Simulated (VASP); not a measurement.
# BIr (Pm-3m) in VASP: single point with PBE

Aim: the single point of BIr with PBE.

All numbers are computed with VASP 6.6.1; they aren't measurements. Logs are shortened: lines on timing, memory, paths and dates and some standing lists are left out, and cuts for length are marked.

### Step 1. The cell of the first run

Symmetry: Pm-3m, No. 221, cubic system. The conventional cell has a = 2.790 Å, b = 2.790 Å, c = 2.790 Å, α = 90.00°, β = 90.00°, γ = 90.00°. B (site symmetry m-3m) has 8 Ir at 2.42 Å and 6 B at 2.79 Å within 3.2 Å. Ir (site symmetry m-3m) has 8 B at 2.42 Å and 6 Ir at 2.79 Å within 3.2 Å.

### Step 2. Single point, PBE (volume scaled by 1.06)

INCAR reads:

```
SYSTEM = BIr
PREC     = Accurate       ! precision mode
ENCUT    = 500            ! plane-wave cutoff, eV
EDIFF    = 1E-6           ! SCF threshold, eV
ISMEAR   = -1             ! smearing method
SIGMA    = 0.05           ! smearing width, eV
LREAL    = .FALSE.        ! projectors in reciprocal space
LASPH    = .TRUE.         ! aspherical terms in the spheres
NELM     = 120            ! most SCF steps
ALGO     = Normal         ! electronic algorithm
ISIF     = 2              ! what is computed and relaxed
LWAVE    = .FALSE.        ! write WAVECAR
LCHARG   = .FALSE.        ! write CHGCAR
GGA      = PE             ! functional
NBANDS   = 13             ! bands
GGA_COMPAT= .FALSE.
```

KPOINTS reads:

```
regular mesh
0
G
  10 10 10
  0 0 0
```

POSCAR reads:

```
BIr
1.0
    2.7895893092      0.0000000000      0.0000000000
    0.0000000000      2.7895893092      0.0000000000
    0.0000000000      0.0000000000      2.7895893092
B Ir
1 1
Direct
    0.5000000000      0.5000000000      0.5000000000
    0.0000000000      0.0000000000      0.0000000000
```

Potentials or basis: VASP PAW PBE potentials, release 64 (B, Ir).

Command:

```console
cat potpaw_PBE.64/B/POTCAR potpaw_PBE.64/Ir/POTCAR > POTCAR
mpirun -np 1 vasp_std > vasp.out
```

OUTCAR:

```text
SYSTEM = BIr
   PREC = Accurate
   ENCUT = 500
   EDIFF = 1E-6
   ISMEAR = -1
   LREAL = .FALSE.
   LASPH = .TRUE.
   NELM = 120
   ISIF = 2
   GGA = PE

 ion  position               nearest neighbor table
   1  0.500  0.500  0.500-   2 2.42   2 2.42   2 2.42   2 2.42   2 2.42   2 2.42   2 2.42   2 2.42

   2  0.000  0.000  0.000-   1 2.42   1 2.42   1 2.42   1 2.42   1 2.42   1 2.42   1 2.42   1 2.42

  LATTYP: Found a simple cubic cell.
 ALAT       =     2.7895893092

  Lattice vectors:

 A1 = (   2.7895893092,   0.0000000000,   0.0000000000)
 A2 = (   0.0000000000,   2.7895893092,   0.0000000000)
 A3 = (   0.0000000000,   0.0000000000,   2.7895893092)

Analysis of symmetry for initial positions (statically):
=====================================================================
 Subroutine PRICEL returns:
 Original cell was already a primitive cell.

 Routine SETGRP: Setting up the symmetry group for a
 simple cubic supercell.

 Subroutine GETGRP returns: Found 48 space group operations
 (whereof 48 operations were pure point group operations)
 out of a pool of 48 trial point group operations.

The static configuration has the point symmetry O_h .

Analysis of symmetry for dynamics (positions and initial velocities):
=====================================================================
 Subroutine PRICEL returns:
 Original cell was already a primitive cell.

 Routine SETGRP: Setting up the symmetry group for a
 simple cubic supercell.

 Subroutine GETGRP returns: Found 48 space group operations
 (whereof 48 operations were pure point group operations)
 out of a pool of 48 trial point group operations.

The dynamic configuration has the point symmetry O_h .

 Subroutine INISYM returns: Found 48 space group operations
 (whereof 48 operations are pure point group operations),
 and found     1 'primitive' translations

----------------------------------------------------------------------------------------

                                     Primitive cell

  volume of cell :      21.7080

  direct lattice vectors                    reciprocal lattice vectors
     2.789589309  0.000000000  0.000000000     0.358475707  0.000000000  0.000000000
     0.000000000  2.789589309  0.000000000     0.000000000  0.358475707  0.000000000
     0.000000000  0.000000000  2.789589309     0.000000000  0.000000000  0.358475707

  length of vectors
     2.789589309  2.789589309  2.789589309     0.358475707  0.358475707  0.358475707

  position of ions in fractional coordinates (direct lattice)
     0.500000000  0.500000000  0.500000000
     0.000000000  0.000000000  0.000000000

  ion indices of the primitive-cell ions
   primitive index   ion index
                 1           1
                 2           2

----------------------------------------------------------------------------------------

 KPOINTS: regular mesh

Automatic generation of k-mesh.
 Grid dimensions read from file:
 generate k-points for:   10   10   10

 Generating k-lattice:

  Cartesian coordinates                     Fractional coordinates (reciprocal lattice)
     0.035847571  0.000000000  0.000000000     0.100000000  0.000000000  0.000000000
     0.000000000  0.035847571  0.000000000     0.000000000  0.100000000  0.000000000
     0.000000000  0.000000000  0.035847571     0.000000000  0.000000000  0.100000000

  Length of vectors
     0.035847571  0.035847571  0.035847571

  Shift w.r.t. Gamma in fractional coordinates (k-lattice)
     0.000000000  0.000000000  0.000000000

 Subroutine IBZKPT returns following result:
 ===========================================

 Found     56 irreducible k-points:

 Following reciprocal coordinates:
            Coordinates               Weight
  0.000000  0.000000  0.000000      1.000000
  0.100000  0.000000  0.000000      6.000000
  0.200000  0.000000  0.000000      6.000000
  0.300000  0.000000  0.000000      6.000000
  0.400000  0.000000  0.000000      6.000000
  0.500000  0.000000  0.000000      3.000000
[... 16 lines left out ...]
  0.200000  0.100000  0.100000     24.000000
  0.300000  0.100000  0.100000     24.000000
 [... further k-points ...]
   k-points           NKPTS =     56   k-points in BZ     NKDIM =     56   number of bands    NBANDS=     13
   number of dos      NEDOS =    301   number of ions     NIONS =      2
   total plane-waves  NPLWV =   8000
   dimension x,y,z NGX =    20 NGY =   20 NGZ =   20
   dimension x,y,z NGXF=    40 NGYF=   40 NGZF=   40
   ions per type =               1   1
   NGX,Y,Z   is equivalent  to a cutoff of  11.92, 11.92, 11.92 a.u.
   NGXF,Y,Z  is equivalent  to a cutoff of  23.84, 23.84, 23.84 a.u.
 SYSTEM =  BIr
   PREC   = accura    normal or accurate (medium, high low for compatibility)
   ISTART =      0    job   : 0-new  1-cont  2-samecut
   ICHARG =      2    charge: 1-file 2-atom 10-const
   ISPIN  =      1    spin polarized calculation?
   LNONCOLLINEAR =      F non collinear calculations
   LSORBIT =      F    spin-orbit coupling
   LASPH  =      T    aspherical Exc in radial PAW
   ENCUT  =  500.0 eV  36.75 Ry    6.06 a.u.   5.09  5.09  5.09*2*pi/ulx,y,z
   NELM   =    120;   NELMIN=  2; NELMDL= -5     # of ELM steps
   EDIFF  = 0.1E-05   stopping-criterion for ELM
   LREAL  =      F    real-space projection
   EDIFFG = 0.1E-04   stopping-criterion for IOM
   NSW    =      0    number of steps for IOM
   IBRION =     -1    ionic relax: 0-MD 1-quasi-New 2-CG
   NFREE  =      0    steps in history (QN), initial steepest desc. (CG)
   ISIF   =      2    stress and relaxation
   ISYM   =      2    0-nonsym 1-usesym 2-fastsym
   POTIM  = 0.5000    time-step for ionic-motion
   TEBEG  =    0.0;   TEEND  =   0.0 temperature during run
   PSTRESS=    0.0 pullay stress
   NELECT =      12.0000    total number of electrons
   NUPDOWN=      -1.0000    fix difference up-down
   EMIN   =  10.00;   EMAX   =-10.00  energy-range for DOS
   EFERMI =   0.00;   METHOD = LEGACY
   ISMEAR =    -1;   SIGMA  =   0.05  broadening in eV -4-tet -1-fermi 0-gaus
   EFERMI_NEDOS =   21; number of points for ismear=-14 and -15
   IALGO  =     38    algorithm
   IMIX   =      4    mixing-type and parameters
     AMIX     =   0.40;   BMIX     =  1.00
     AMIX_MAG =   1.60;   BMIX_MAG =  1.00
  volume/ion in A,a.u.               =      10.85        73.25
  Fermi-wavevector in a.u.,A,eV,Ry     =   1.343574  2.538987 24.561122  1.805192
  Thomas-Fermi vector in A             =   2.471637
   LORBIT       =      0    0 simple, 1 ext, 2 COOP (PROOUT), +10 PAW based schemes
   GGA     = PE    functional components
   LHFCALC =     F    Hartree Fock is set to
   AEXX    =    0.0000 exact exchange contribution
   IVDW    =     0    specifies the selected vdW correction
   LEPSILON=     F    determine dielectric tensor
   LRPA    =     F    only Hartree local field effects (RPA)
 non-spin polarized calculation
  energy-cutoff  :      500.00
  volume of cell :       21.71
 maximum number of plane-waves:       560
   NGX = 11   NGY = 11   NGZ = 11

 number of electron      12.0000001 magnetization

 Free energy of the ion-electron system (eV)
  ---------------------------------------------------
  ext. energy  EPLUGINS =         0.00000000
  ---------------------------------------------------
  free energy    TOTEN  =       -15.18657571 eV

  energy without entropy =      -15.18385394  energy(sigma->0) =      -15.18521482

 E-fermi :   9.6802     XC(G=0): -13.2914

 val. band max:        9.6224912067   @ k =   0.5000   0.5000   0.2000
 cond. band min:       9.6933489402   @ k =   0.5000   0.3000   0.3000
 fundamental gap:      0.0708577335
 Fermi energy:         9.6801947577

 k-point     1 :       0.0000    0.0000    0.0000
  band No.  band energies     occupation
      1      -3.9550      2.00000
      2       3.3592      2.00000
      3       3.3592      2.00000
      4       8.5443      2.00000
      5       8.5443      2.00000
      6       8.5443      2.00000
      7      11.2910      0.00000
      8      11.2910      0.00000
      9      11.2910      0.00000
     10      18.9655      0.00000
     11      24.8881      0.00000
     12      24.8881      0.00000
     13      32.0919      0.00000

 k-point     2 :       0.1000    0.0000    0.0000
  band No.  band energies     occupation
      1      -3.7357      2.00000
      2       3.4225      2.00000
      3       3.4465      2.00000
      4       7.9678      2.00000
      5       7.9678      2.00000
      6       8.5697      2.00000
      7      10.7982      0.00000
      8      11.9806      0.00000
      9      11.9806      0.00000
     10      19.2950      0.00000
     11      24.0884      0.00000
     12      25.3425      0.00000
     13      30.8354      0.00000

 k-point     3 :       0.2000    0.0000    0.0000
  band No.  band energies     occupation
      1      -3.1041      2.00000
      2       3.5178      2.00000
      3       3.5943      2.00000
      4       6.9902      2.00000
      5       6.9903      2.00000
      6       8.6372      2.00000
      7       9.9496      0.00910
      8      13.3033      0.00000
      9      13.3033      0.00000
     10      19.8377      0.00000
     11      22.4984      0.00000
     12      26.1796      0.00000
     13      28.4590      0.00000

 k-point     4 :       0.3000    0.0000    0.0000
  band No.  band energies     occupation
      1      -2.1293      2.00000
      2       3.0823      2.00000
      3       3.8191      2.00000
      4       6.1510      2.00000
      5       6.1510      2.00000
      6       8.7221      2.00000
      7       9.7300      0.53952
      8      14.7086      0.00000
      9      14.7086      0.00000
     10      20.2406      0.00000
     11      20.9947      0.00000
     12      25.3547      0.00000
     13      26.1533      0.00000

 k-point     5 :       0.4000    0.0000    0.0000
  band No.  band energies     occupation
      1      -0.9085      2.00000
      2       1.9947      2.00000
      3       4.0125      2.00000
      4       5.6064      2.00000
      5       5.6064      2.00000
      6       8.7920      2.00000
      7      10.2529      0.00002
      8      15.9139      0.00000
      9      15.9139      0.00000
     10      19.9655      0.00000
     11      20.6560      0.00000
     12      23.2449      0.00000
     13      24.3671      0.00000
[... 257 lines left out ...]
 k-point    22 :       0.1000    0.1000    0.1000
  band No.  band energies     occupation
      1      -3.3058      2.00000
      2       3.6042      2.00000
      3       3.6042      2.00000
      4       7.0738      2.00000
      5       7.7573      2.00000
      6       7.7573      2.00000
      7      11.8467      0.00000
      8      11.8467      0.00000
      9      12.3217      0.00000
     10      19.8818      0.00000
     11      24.6275      0.00000
     12      24.6275      0.00000
     13      28.8746      0.00000

 k-point    23 :       0.2000    0.1000    0.1000
  band No.  band energies     occupation
      1      -2.6943      2.00000
      2       3.7162      2.00000
      3       3.7766      2.00000
      4       6.4055      2.00000
      5       6.7356      2.00000
      6       7.8870      2.00000
      7      10.9358      0.00000
      8      13.0957      0.00000
      9      13.1749      0.00000
     10      20.1222      0.00000
     11      23.3867      0.00000
     12      25.9050      0.00000
     13      27.4579      0.00000

 k-point    24 :       0.3000    0.1000    0.1000
  band No.  band energies     occupation
      1      -1.7573      2.00000
      2       3.2038      2.00000
      3       4.0175      2.00000
      4       5.8369      2.00000
      5       6.1421      2.00000
      6       8.0855      2.00000
      7      10.3132      0.00001
      8      14.0078      0.00000
      9      14.5406      0.00000
     10      19.9261      0.00000
     11      22.1513      0.00000
     12      24.8672      0.00000
     13      25.8906      0.00000

 [... further k-points ...]

------------------------ aborting loop because EDIFF is reached ----------------------------------------

  FORCE on cell =-STRESS in cart. coord.  units (eV):
  Direction    XX          YY          ZZ          XY          YZ          ZX
  --------------------------------------------------------------------------------------
  -------------------------------------------------------------------------------------
  Total       -2.2752308     -2.2752308     -2.2752308      0.0000000      0.0000000      0.0000000
  in kB     -167.9249521   -167.9249521   -167.9249521      0.0000000      0.0000000      0.0000000
  external PRESSURE =    -167.9249521 kB  Pullay stress =       0.0000000 kB

 VOLUME and BASIS-vectors are now :
 -----------------------------------------------------------------------------
  energy-cutoff  :      500.00
  volume of cell :       21.71
      direct lattice vectors                 reciprocal lattice vectors
     2.789589309  0.000000000  0.000000000     0.358475707  0.000000000  0.000000000
     0.000000000  2.789589309  0.000000000     0.000000000  0.358475707  0.000000000
     0.000000000  0.000000000  2.789589309     0.000000000  0.000000000  0.358475707

 POSITION                                       TOTAL-FORCE (eV/Angst)
 -----------------------------------------------------------------------------------
      1.39479      1.39479      1.39479         0.000000      0.000000      0.000000
      0.00000      0.00000      0.00000         0.000000      0.000000      0.000000
 -----------------------------------------------------------------------------------
    total drift:                               -0.000000      0.000000     -0.000000

  FREE ENERGIE OF THE ION-ELECTRON SYSTEM (eV)
  ---------------------------------------------------
  free  energy   TOTEN  =       -15.1865757079 eV

  energy  without entropy=      -15.1838539415  energy(sigma->0) =      -15.18521482
```

Run time: 13 s. Hardware: 1 thread of AMD EPYC 9R14 (Zen 4), shared host; peak memory 0.1 GiB.

Results:

* Free energy: -15.1866 eV
* Pressure: -16.8 GPa
* Band gap on the k mesh: zero (band 6 reaches 10.40 eV, above the bottom of band 7 at 9.53 eV)

Levels at points of the mesh, in eV from the Fermi level:
| k point | band 2 | band 3 | band 4 | band 5 | band 6 | band 7 | band 8 | band 9 | band 10 | band 11 |
| --- | --- | --- | --- | --- | --- | --- | --- | --- | --- | --- |
| (0.00, 0.00, 0.00) | -6.32 | -6.32 | -1.14 | -1.14 | -1.14 | 1.61 | 1.61 | 1.61 | 9.29 | 15.21 |
| (0.50, 0.00, 0.00) | -8.77 | -5.59 | -4.26 | -4.26 | -0.86 | 0.95 | 6.76 | 6.76 | 9.92 | 11.64 |
| (0.50, 0.50, 0.00) | -5.71 | -4.21 | -4.21 | -2.88 | -2.88 | 0.59 | 3.45 | 3.68 | 5.17 | 13.72 |
| (0.50, 0.50, 0.50) | -8.05 | -8.05 | -3.02 | 0.72 | 0.72 | 5.08 | 5.08 | 5.08 | 6.33 | 6.33 |

Caveat: spin-orbit coupling is left out, which moves the levels of the heavy elements.
